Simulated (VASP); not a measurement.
# Si63Bi (a cell with a defect) in VASP: single point with PBEsol

Aim: the single point of Si63Bi (a cell with a defect) with PBEsol.

Program: VASP 6.6.1. These are calculated values, not measurements. Logs are shortened: lines on timing, memory, paths and dates and some standing lists are left out, and cuts for length are marked.

### Step 1. The cell of the first run

The cell holds a defect, 64 atoms: a = 10.866 Å, b = 10.866 Å, c = 10.866 Å, α = 90.00°, β = 90.00°, γ = 90.00°.

### Step 2. Single point, PBEsol

INCAR reads:

```
SYSTEM = Si63Bi
PREC = Accurate ; ENCUT = 400
EDIFF = 1E-6 ; ISMEAR = -1
SIGMA = 0.05 ; LREAL = Auto
LASPH = .TRUE. ; NELM = 120
ALGO = Normal ; ISIF = 2
LWAVE = .FALSE. ; LCHARG = .FALSE.
GGA = PS ; NBANDS = 172
NELECT = 266.0 ; ISYM = 0
GGA_COMPAT = .FALSE.
```

KPOINTS reads:

```
Automatic mesh
0
Gamma
  1 1 1
  0.25 0.25 0.25
```

POSCAR reads:

```
Si63Bi
1.0
   10.8655790000      0.0000000000      0.0000000000
    0.0000000000     10.8655790000      0.0000000000
    0.0000000000      0.0000000000     10.8655790000
Si Bi
63 1
Direct
    0.9996930000      0.9998220000      0.9995130000
    0.9998980000      0.0001180000      0.4997470000
    0.9998730000      0.4999130000      0.9999660000
    0.9998410000      0.4999180000      0.4996950000
    0.4996320000      0.0001450000      0.9998470000
    0.4997870000      0.0000540000      0.4996380000
    0.4997740000      0.4999290000      0.9997210000
    0.1246620000      0.1249250000      0.1247820000
    0.1235170000      0.1240280000      0.6252310000
    0.1235190000      0.6258140000      0.1234770000
    0.1243460000      0.6248490000      0.6247000000
    0.6252720000      0.1239720000      0.1234040000
    0.6245020000      0.1246420000      0.6246700000
    0.6245300000      0.6248130000      0.1245270000
    0.6405750000      0.6411320000      0.6405380000
    0.2491790000      0.2495020000      0.9995810000
    0.2460860000      0.2463880000      0.4971100000
    0.2498800000      0.7501140000      0.9995400000
    0.2464850000      0.7533870000      0.5009830000
    0.7497970000      0.2501080000      0.9994580000
    0.7529920000      0.2467110000      0.5008970000
    0.7498960000      0.7501740000      0.0006230000
    0.7540800000      0.7544160000      0.4986710000
    0.3746080000      0.3751480000      0.1234550000
    0.3609890000      0.3614150000      0.6370240000
    0.3746690000      0.8766110000      0.1235030000
    0.3752430000      0.8759970000      0.6247090000
    0.8762400000      0.3748780000      0.1235380000
    0.8754090000      0.3756710000      0.6246230000
    0.8750380000      0.8753620000      0.1252860000
    0.8769950000      0.8772410000      0.6262220000
    0.2493100000      0.9998450000      0.2493620000
    0.2496890000      0.0000570000      0.7496140000
    0.2459410000      0.4977040000      0.2459650000
    0.2465230000      0.5010920000      0.7532310000
    0.7497170000      0.0000550000      0.2496150000
    0.7499760000      0.0007210000      0.7500070000
    0.7531840000      0.5011400000      0.2466410000
    0.7539170000      0.4992470000      0.7539080000
    0.3748320000      0.1238770000      0.3747180000
    0.3745060000      0.1237680000      0.8762840000
    0.3609820000      0.6373200000      0.3612110000
    0.3753270000      0.6250200000      0.8755680000
    0.8761990000      0.1236920000      0.3747610000
    0.8751390000      0.1255510000      0.8749740000
    0.8756750000      0.6250720000      0.3753300000
    0.8768860000      0.6263710000      0.8770930000
    0.9993830000      0.2494330000      0.2492860000
    0.9995170000      0.2501740000      0.7496520000
    0.9996620000      0.7501190000      0.2497850000
    0.0003340000      0.7501350000      0.7500620000
    0.4971980000      0.2464410000      0.2459290000
    0.5006640000      0.2467520000      0.7531380000
    0.5007560000      0.7533770000      0.2465860000
    0.4987320000      0.7544180000      0.7540050000
    0.1235030000      0.3750050000      0.3745430000
    0.1234290000      0.3749000000      0.8762580000
    0.1235330000      0.8765530000      0.3747290000
    0.1253390000      0.8752480000      0.8748820000
    0.6370340000      0.3613300000      0.3610680000
    0.6247060000      0.3755680000      0.8753500000
    0.6248130000      0.8759110000      0.3750940000
    0.6261690000      0.8772100000      0.8770400000
    0.5016110000      0.5018900000      0.5016080000
```

Potentials or basis: VASP PAW PBE potentials, release 64 (Si, Bi_d).

On the command line:

```
> cat potpaw_PBE.64/Si/POTCAR potpaw_PBE.64/Bi_d/POTCAR > POTCAR
> mpirun -np 1 vasp_std > vasp.out
```

OUTCAR:

```text
SYSTEM = Si63Bi
   PREC = Accurate
   ENCUT = 400
   EDIFF = 1E-6
   ISMEAR = -1
   LREAL = Auto
   LASPH = .TRUE.
   NELM = 120
   ISIF = 2
   GGA = PS
   NELECT = 266.0
   ISYM = 0

 ion  position               nearest neighbor table
   1  1.000  1.000  1.000-  45 2.35  59 2.35  30 2.35   8 2.35
   2  1.000  0.000  0.500-  58 2.34  44 2.34  31 2.34   9 2.34
   3  1.000  0.500  1.000-  28 2.34  57 2.34  47 2.34  10 2.34
   4  1.000  0.500  0.500-  29 2.34  46 2.34  56 2.34  11 2.35
   5  0.500  0.000  1.000-  26 2.33  63 2.34  41 2.34  12 2.34
   6  0.500  0.000  0.500-  27 2.34  40 2.34  62 2.34  13 2.35
[... 56 lines left out ...]
  63  0.626  0.877  0.877-   5 2.34  55 2.34  22 2.35  37 2.35
  64  0.502  0.502  0.502-  42 2.61  25 2.61  60 2.61  15 2.62

IMPORTANT INFORMATION: All symmetrisations will be switched off!
NOSYMM: (Re-)initialisation of all symmetry stuff for point group C_1.

----------------------------------------------------------------------------------------

                                     Primitive cell

  volume of cell :    1282.7990

  direct lattice vectors                    reciprocal lattice vectors
    10.865579000  0.000000000  0.000000000     0.092033752  0.000000000  0.000000000
     0.000000000 10.865579000  0.000000000     0.000000000  0.092033752  0.000000000
     0.000000000  0.000000000 10.865579000     0.000000000  0.000000000  0.092033752

  length of vectors
    10.865579000 10.865579000 10.865579000     0.092033752  0.092033752  0.092033752

  position of ions in fractional coordinates (direct lattice)
     0.999693000  0.999822000  0.999513000
     0.999898000  0.000118000  0.499747000
     0.999873000  0.499913000  0.999966000
     0.999841000  0.499918000  0.499695000
     0.499632000  0.000145000  0.999847000
     0.499787000  0.000054000  0.499638000
[... 56 lines left out ...]
     0.626169000  0.877210000  0.877040000
     0.501611000  0.501890000  0.501608000

  ion indices of the primitive-cell ions
   primitive index   ion index
                 1           1
                 2           2
                 3           3
                 4           4
                 5           5
                 6           6
[... 56 lines left out ...]
                63          63
                64          64

----------------------------------------------------------------------------------------

 KPOINTS: Automatic mesh

Automatic generation of k-mesh.
 Grid dimensions read from file:
 generate k-points for:    1    1    1

 Generating k-lattice:

  Cartesian coordinates                     Fractional coordinates (reciprocal lattice)
     0.092033752  0.000000000  0.000000000     1.000000000  0.000000000  0.000000000
     0.000000000  0.092033752  0.000000000     0.000000000  1.000000000  0.000000000
     0.000000000  0.000000000  0.092033752     0.000000000  0.000000000  1.000000000

  Length of vectors
     0.092033752  0.092033752  0.092033752

  Shift w.r.t. Gamma in fractional coordinates (k-lattice)
     0.250000000  0.250000000  0.250000000

 Subroutine IBZKPT returns following result:
 ===========================================

 Found      4 irreducible k-points:

 Following reciprocal coordinates:
            Coordinates               Weight
  0.250000  0.250000  0.250000      2.000000
 -0.250000  0.250000  0.250000      2.000000
 -0.250000 -0.250000  0.250000      2.000000
  0.250000 -0.250000  0.250000      2.000000
   k-points           NKPTS =      4   k-points in BZ     NKDIM =      4   number of bands    NBANDS=    172
   number of dos      NEDOS =    301   number of ions     NIONS =     64
   total plane-waves  NPLWV = 373248
   dimension x,y,z NGX =    72 NGY =   72 NGZ =   72
   dimension x,y,z NGXF=   144 NGYF=  144 NGZF=  144
   ions per type =              63   1
   NGX,Y,Z   is equivalent  to a cutoff of  11.02, 11.02, 11.02 a.u.
   NGXF,Y,Z  is equivalent  to a cutoff of  22.03, 22.03, 22.03 a.u.
 SYSTEM =  Si63Bi
   PREC   = accura    normal or accurate (medium, high low for compatibility)
   ISTART =      0    job   : 0-new  1-cont  2-samecut
   ICHARG =      2    charge: 1-file 2-atom 10-const
   ISPIN  =      1    spin polarized calculation?
   LNONCOLLINEAR =      F non collinear calculations
   LSORBIT =      F    spin-orbit coupling
   LASPH  =      T    aspherical Exc in radial PAW
   ENCUT  =  400.0 eV  29.40 Ry    5.42 a.u.  17.72 17.72 17.72*2*pi/ulx,y,z
   NELM   =    120;   NELMIN=  2; NELMDL= -5     # of ELM steps
   EDIFF  = 0.1E-05   stopping-criterion for ELM
   LREAL  =      T    real-space projection
   EDIFFG = 0.1E-04   stopping-criterion for IOM
   NSW    =      0    number of steps for IOM
   IBRION =     -1    ionic relax: 0-MD 1-quasi-New 2-CG
   NFREE  =      0    steps in history (QN), initial steepest desc. (CG)
   ISIF   =      2    stress and relaxation
   ISYM   =      0    0-nonsym 1-usesym 2-fastsym
   POTIM  = 0.5000    time-step for ionic-motion
   TEBEG  =    0.0;   TEEND  =   0.0 temperature during run
   PSTRESS=    0.0 pullay stress
   NELECT =     266.0000    total number of electrons
   NUPDOWN=      -1.0000    fix difference up-down
   EMIN   =  10.00;   EMAX   =-10.00  energy-range for DOS
   EFERMI =   0.00;   METHOD = LEGACY
   ISMEAR =    -1;   SIGMA  =   0.05  broadening in eV -4-tet -1-fermi 0-gaus
   EFERMI_NEDOS =   21; number of points for ismear=-14 and -15
   IALGO  =     38    algorithm
   IMIX   =      4    mixing-type and parameters
     AMIX     =   0.40;   BMIX     =  1.00
     AMIX_MAG =   1.60;   BMIX_MAG =  1.00
  volume/ion in A,a.u.               =      20.04       135.26
  Fermi-wavevector in a.u.,A,eV,Ry     =   0.968982  1.831111 12.774873  0.938927
  Thomas-Fermi vector in A             =   2.098997
   LORBIT       =      0    0 simple, 1 ext, 2 COOP (PROOUT), +10 PAW based schemes
   GGA     = PS    functional components
   LHFCALC =     F    Hartree Fock is set to
   AEXX    =    0.0000 exact exchange contribution
   IVDW    =     0    specifies the selected vdW correction
   LEPSILON=     F    determine dielectric tensor
   LRPA    =     F    only Hartree local field effects (RPA)
 non-spin polarized calculation
  energy-cutoff  :      400.00
  volume of cell :     1282.80
 maximum number of plane-waves:     23294
 NGX is ok and might be reduce to    70
   NGX = 35   NGY = 35   NGZ = 35

 number of electron     265.9999974 magnetization

 Free energy of the ion-electron system (eV)
  ---------------------------------------------------
  ext. energy  EPLUGINS =         0.00000000
  ---------------------------------------------------
  free energy    TOTEN  =      -371.14047837 eV

  energy without entropy =     -371.14016425  energy(sigma->0) =     -371.14032131

 E-fermi :   6.0815     XC(G=0):  -9.5827

 val. band max:        5.6206706521   @ k =  -0.2500  -0.2500   0.2500
 cond. band min:       6.5218982037   @ k =   0.2500  -0.2500   0.2500
 fundamental gap:      0.9012275517
 Fermi energy:         6.0814943704

 k-point     1 :       0.2500    0.2500    0.2500
  band No.  band energies     occupation
      1     -16.8447      2.00000
      2     -16.8446      2.00000
      3     -16.8421      2.00000
      4     -16.7902      2.00000
      5     -16.7902      2.00000
      6      -6.4535      2.00000
[... 137 lines left out ...]
    144       7.6963      0.00000
    145       7.7942      0.00000

 k-point     2 :      -0.2500    0.2500    0.2500
  band No.  band energies     occupation
      1     -16.8447      2.00000
      2     -16.8446      2.00000
      3     -16.8421      2.00000
      4     -16.7902      2.00000
      5     -16.7902      2.00000
      6      -6.4536      2.00000
[... 137 lines left out ...]
    144       7.6956      0.00000
    145       7.7872      0.00000

 k-point     3 :      -0.2500   -0.2500    0.2500
  band No.  band energies     occupation
      1     -16.8447      2.00000
      2     -16.8446      2.00000
      3     -16.8421      2.00000
      4     -16.7902      2.00000
      5     -16.7902      2.00000
      6      -6.4536      2.00000
[... 137 lines left out ...]
    144       7.6956      0.00000
    145       7.7873      0.00000

 k-point     4 :       0.2500   -0.2500    0.2500
  band No.  band energies     occupation
      1     -16.8447      2.00000
      2     -16.8446      2.00000
      3     -16.8421      2.00000
      4     -16.7902      2.00000
      5     -16.7902      2.00000
      6      -6.4536      2.00000
[... 137 lines left out ...]
    144       7.6958      0.00000
    145       7.7873      0.00000
 [bands above 145 left out]

------------------------ aborting loop because EDIFF is reached ----------------------------------------

  FORCE on cell =-STRESS in cart. coord.  units (eV):
  Direction    XX          YY          ZZ          XY          YZ          ZX
  --------------------------------------------------------------------------------------
  -------------------------------------------------------------------------------------
  Total       -0.0646045     -0.0585730     -0.0633675     -0.5291249     -0.5227290     -0.5773084
  in kB       -0.0806891     -0.0731559     -0.0791441     -0.6608611     -0.6528727     -0.7210408
  external PRESSURE =      -0.0776630 kB  Pullay stress =       0.0000000 kB

 VOLUME and BASIS-vectors are now :
 -----------------------------------------------------------------------------
  energy-cutoff  :      400.00
  volume of cell :     1282.80
      direct lattice vectors                 reciprocal lattice vectors
    10.865579000  0.000000000  0.000000000     0.092033752  0.000000000  0.000000000
     0.000000000 10.865579000  0.000000000     0.000000000  0.092033752  0.000000000
     0.000000000  0.000000000 10.865579000     0.000000000  0.000000000  0.092033752

 POSITION                                       TOTAL-FORCE (eV/Angst)
 -----------------------------------------------------------------------------------
     10.86224     10.86364     10.86029         0.025614      0.024941      0.029204
     10.86447      0.00128      5.43004         0.031487      0.034174      0.043865
     10.86420      5.43184     10.86521         0.032991      0.048339      0.029148
     10.86385      5.43190      5.42948         0.024960      0.035342      0.027085
      5.42879      0.00158     10.86392         0.047153      0.036853      0.028856
      5.43048      0.00059      5.42886         0.028653      0.021270      0.027799
[... 56 lines left out ...]
      6.80369      9.53139      9.52955        -0.054979     -0.018864     -0.020431
      5.45029      5.45333      5.45026        -0.025165     -0.027250     -0.024503
 -----------------------------------------------------------------------------------
    total drift:                                0.003627      0.006091      0.003312

  FREE ENERGIE OF THE ION-ELECTRON SYSTEM (eV)
  ---------------------------------------------------
  free  energy   TOTEN  =      -371.1404783683 eV

  energy  without entropy=     -371.1401642538  energy(sigma->0) =     -371.14032131
```

It took 11 min on 1 thread of Intel Xeon 6975P-C (Granite Rapids), shared host; peak memory 0.92 GiB.

What came out:

```yaml
Free_energy: -371.1405 eV
Largest_force: 0.123 eV/Å
```

Forces on the atoms (eV/Å):
```
Si   0.026  0.025  0.029
Si   0.031  0.034  0.044
Si   0.033  0.048  0.029
Si   0.025  0.035  0.027
Si   0.047  0.037  0.029
Si   0.029  0.021  0.028
Si   0.029  0.035  0.025
Si  -0.027 -0.027 -0.028
Si  -0.017 -0.017 -0.036
Si  -0.014 -0.040 -0.020
Si  -0.024 -0.016 -0.011
Si  -0.034 -0.014 -0.017
Si  -0.010 -0.026 -0.008
Si  -0.011 -0.014 -0.025
Si  -0.069 -0.071 -0.073
Si   0.018  0.027  0.022
Si  -0.009  0.000  0.064
Si   0.018  0.032  0.030
Si   0.028 -0.003  0.026
Si   0.030  0.023  0.027
Si  -0.003  0.036  0.025
Si   0.032  0.034  0.027
Si   0.039  0.041  0.006
Si  -0.024 -0.033 -0.029
Si   0.027  0.018  0.055
Si  -0.048 -0.027 -0.036
Si  -0.024 -0.029 -0.028
Si  -0.028 -0.042 -0.043
Si  -0.023 -0.031 -0.022
Si  -0.025 -0.025 -0.037
Si  -0.023 -0.021 -0.058
Si   0.020  0.020  0.018
Si   0.020  0.021  0.038
Si  -0.002  0.060 -0.004
Si   0.026  0.033 -0.011
Si   0.035  0.025  0.025
Si   0.027  0.033  0.030
Si  -0.008  0.026  0.026
Si   0.043 -0.002  0.042
Si  -0.026 -0.033 -0.029
Si  -0.041 -0.045 -0.019
Si   0.026  0.057  0.016
Si  -0.021 -0.028 -0.024
Si  -0.024 -0.040 -0.048
Si  -0.030 -0.032 -0.024
Si  -0.023 -0.031 -0.029
Si  -0.021 -0.058 -0.017
Si   0.027  0.023  0.024
Si   0.026  0.023  0.032
Si   0.022  0.036  0.025
Si   0.034  0.032  0.026
Si   0.062 -0.003 -0.005
Si   0.031  0.033 -0.011
Si   0.025 -0.007  0.028
Si   0.000  0.040  0.041
Si  -0.032 -0.028 -0.022
Si  -0.041 -0.047 -0.018
Si  -0.039 -0.023 -0.047
Si  -0.034 -0.019 -0.024
Si   0.057  0.021  0.023
Si  -0.025 -0.027 -0.018
Si  -0.031 -0.025 -0.021
Si  -0.055 -0.019 -0.020
Bi  -0.025 -0.027 -0.025
```

Caveat: the cell carries a net charge on a neutralising background, which shifts energy and pressure; the cell is charged against a uniform background, so pressure and absolute levels hang on convention; the PAW data sets were made with another functional, which shifts forces and pressure a little; spin-orbit coupling is left out, which moves the levels of the heavy elements.
